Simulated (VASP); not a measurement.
Output of a VASP run:

OUTCAR:
```
 ion  position               nearest neighbor table
   1  0.500  0.500  0.500-   2 2.47   2 2.47   2 2.47   2 2.47   2 2.47   2 2.47
   2  0.000  0.000  0.000-   1 2.47   1 2.47   1 2.47   1 2.47   1 2.47   1 2.47
  LATTYP: Found a face centered cubic cell.
 ALAT       =     4.9435261442
 Subroutine PRICEL returns:
 Original cell was already a primitive cell.
 Subroutine GETGRP returns: Found 48 space group operations
The static configuration has the point symmetry O_h .
The dynamic configuration has the point symmetry O_h .
 Subroutine INISYM returns: Found 48 space group operations
 Subroutine IBZKPT returns following result:
 Found     29 irreducible k-points:

 Following reciprocal coordinates:
            Coordinates               Weight
  0.000000  0.000000  0.000000      1.000000
  0.125000  0.000000  0.000000      8.000000
  0.250000  0.000000  0.000000      8.000000
  0.375000  0.000000  0.000000      8.000000
  0.500000  0.000000  0.000000      4.000000
  0.125000  0.125000  0.000000      6.000000
  0.250000  0.125000  0.000000     24.000000
  0.375000  0.125000  0.000000     24.000000
  0.500000  0.125000  0.000000     24.000000
 -0.375000  0.125000  0.000000     24.000000
 -0.250000  0.125000  0.000000     24.000000
 -0.125000  0.125000  0.000000     12.000000
  0.250000  0.250000  0.000000      6.000000
  0.375000  0.250000  0.000000     24.000000
  0.500000  0.250000  0.000000     24.000000
 -0.375000  0.250000  0.000000     24.000000
 -0.250000  0.250000  0.000000     12.000000
  0.375000  0.375000  0.000000      6.000000
  0.500000  0.375000  0.000000     24.000000
 -0.375000  0.375000  0.000000     12.000000
  0.500000  0.500000  0.000000      3.000000
  0.375000  0.250000  0.125000     24.000000
  0.500000  0.250000  0.125000     48.000000
 -0.375000  0.250000  0.125000     24.000000
  0.500000  0.375000  0.125000     24.000000
 -0.375000  0.375000  0.125000     48.000000
 -0.250000  0.375000  0.125000     24.000000
 -0.375000  0.500000  0.125000     12.000000
 -0.250000  0.500000  0.250000      6.000000
 Subroutine IBZKPT_HF returns following result:
   k-points           NKPTS =     29   k-points in BZ     NKDIM =    512   number of bands    NBANDS=     11
   number of dos      NEDOS =    301   number of ions     NIONS =      2
   total plane-waves  NPLWV =  21952
   dimension x,y,z NGX =    28 NGY =   28 NGZ =   28
   dimension x,y,z NGXF=    56 NGYF=   56 NGZF=   56
   ions per type =               1   1
   PREC   = accura    normal or accurate (medium, high low for compatibility)
   ISTART =      1    job   : 0-new  1-cont  2-samecut
   ICHARG =      0    charge: 1-file 2-atom 10-const
   ISPIN  =      1    spin polarized calculation?
   LNONCOLLINEAR =      F non collinear calculations
   LSORBIT =      F    spin-orbit coupling
   INIWAV =      1    electr: 0-lowe 1-rand  2-diag
   ENCUT  =  500.0 eV  36.75 Ry    6.06 a.u.   6.37  6.37  6.37*2*pi/ulx,y,z
   NELM   =     60;   NELMIN=  2; NELMDL=  0     # of ELM steps
   EDIFF  = 0.1E-05   stopping-criterion for ELM
   LREAL  =      F    real-space projection
   NLSPLINE    = F    spline interpolate recip. space projectors
   LMAXMIX     =    6 max onsite mixed and CHGCAR
   VOSKOWN=      0    Vosko Wilk Nusair interpolation
   EDIFFG = 0.1E-04   stopping-criterion for IOM
   NSW    =      0    number of steps for IOM
   NBLOCK =      1;   KBLOCK =      1    inner block; outer block
   IBRION =     -1    ionic relax: 0-MD 1-quasi-New 2-CG
   NFREE  =      0    steps in history (QN), initial steepest desc. (CG)
   ISIF   =      2    stress and relaxation
   ISYM   =      3    0-nonsym 1-usesym 2-fastsym
   TEIN   =    0.0    initial temperature
   TEBEG  =    0.0;   TEEND  =   0.0 temperature during run
   SMASS  =  -3.00    Nose mass-parameter (am)
   PSTRESS=    0.0 pullay stress
   NELECT =      14.0000    total number of electrons
   EFERMI =   0.00;   METHOD = LEGACY
   ISMEAR =     0;   SIGMA  =   0.05  broadening in eV -4-tet -1-fermi 0-gaus
...
```

File OSZICAR:
```
       N       E                     dE             d eps       ncg     rms          rms(c)
DAV:   1    -0.188720124418E+02   -0.18872E+02   -0.48535E-01   638   0.539E+00    0.838E-01
DAV:   2    -0.188760482099E+02   -0.40358E-02   -0.13116E-02   757   0.103E+00    0.812E-01
DAV:   3    -0.188752066134E+02    0.84160E-03   -0.21043E-03   754   0.343E-01    0.637E-01
DAV:   4    -0.188749321483E+02    0.27447E-03   -0.19398E-04   734   0.151E-01    0.395E-01
DAV:   5    -0.188748236309E+02    0.10852E-03   -0.10847E-04   704   0.864E-02    0.223E-01
DAV:   6    -0.188747921775E+02    0.31453E-04   -0.17787E-05   713   0.446E-02    0.128E-01
DAV:   7    -0.188747834717E+02    0.87058E-05   -0.67145E-06   749   0.246E-02    0.793E-02
DAV:   8    -0.188747804559E+02    0.30157E-05   -0.22901E-06   532   0.146E-02    0.491E-02
DAV:   9    -0.188747793856E+02    0.10704E-05   -0.62546E-07   364   0.878E-03    0.299E-02
DAV:  10    -0.188747800063E+02   -0.62077E-06   -0.27992E-07   355   0.582E-03
   1 F= -.18874780E+02 E0= -.18874780E+02  d E =-.809391E-13
       N       E                     dE             ncg
```

**OUTCAR**
```
------------------------ aborting loop because EDIFF is reached ----------------------------------------
  FORCE on cell =-STRESS in cart. coord.  units (eV):
  Direction    XX          YY          ZZ          XY          YZ          ZX
  --------------------------------------------------------------------------------------
  Total       -0.8036872     -0.8036872     -0.8036872      0.0000000      0.0000000      0.0000000
  in kB      -42.6331201    -42.6331201    -42.6331201      0.0000000      0.0000000      0.0000000
  external PRESSURE =     -42.6331201 kB  Pullay stress =       0.0000000 kB
  volume of cell :       30.20
      direct lattice vectors                 reciprocal lattice vectors
     0.000000000  2.471763072  2.471763072    -0.202284760  0.202284760  0.202284760
     2.471763072  0.000000000  2.471763072     0.202284760 -0.202284760  0.202284760
     2.471763072  2.471763072  0.000000000     0.202284760  0.202284760 -0.202284760
  FREE ENERGIE OF THE ION-ELECTRON SYSTEM (eV)
  ---------------------------------------------------
  free  energy   TOTEN  =       -18.8747800063 eV

  energy  without entropy=      -18.8747800063  energy(sigma->0) =      -18.87478001

  exchange ACFDT corr.  =         0.00000000  see jH, gK, PRB 81, 115126
```
(Selected blocks of OUTCAR.)

### POSCAR
```
TbN
1
    0.0000000000     2.4717630721     2.4717630721
    2.4717630721     0.0000000000     2.4717630721
    2.4717630721     2.4717630721     0.0000000000
Tb N
1 1
Direct
  0.5000000000   0.5000000000   0.5000000000
  0.0000000000   0.0000000000   0.0000000000
```

Q: Write an INCAR and KPOINTS that could have produced this output.

A: One answer among several that fit: the input of the run itself, HSE06 screened hybrid, plane waves, VASP's PBE PAW potentials (set 64).

INCAR:
```
SYSTEM = TbN
PREC = Accurate
ENCUT = 500
EDIFF = 1E-6
NELM = 60
ALGO = Normal
LREAL = .FALSE.
LASPH = .TRUE.
ISMEAR = 0
SIGMA = 0.05
GGA = PE
HFSCREEN = 0.2
AEXX = 0.25
LHFCALC = .TRUE.
PRECFOCK = Fast
ISYM = 3
LMAXMIX = 6
LWAVE = .FALSE.
LCHARG = .FALSE.
ISIF = 2
```

File KPOINTS_OPT:
```
named points and PBE's band edges
8
Reciprocal
  0.000000   0.000000   0.000000 1 ! GAMMA
  0.500000   0.000000   0.500000 1 ! X
  0.500000   0.500000   0.500000 1 ! L
  0.500000   0.250000   0.750000 1 ! W
  0.375000   0.375000   0.750000 1 ! K
  0.625000   0.250000   0.625000 1 ! U
  0.035710   0.035710   0.035710 1 ! near an edge
  0.464290   0.000000   0.464290 1 ! near an edge
```

File KPOINTS:
```
Automatic
0
G
 8 8 8
```

POTCAR, in this order: Tb_3 N (PBE.64 set). Program: vasp_std. Read from the step before: WAVECAR.

The 4f electrons are frozen in the core of the lanthanide potential, so 4f levels, which can set the real gap, and their magnetism are missing.

The structure comes from a computed database's TbN entry (Fm-3m); how it stands against other phases isn't given here. It was relaxed first.
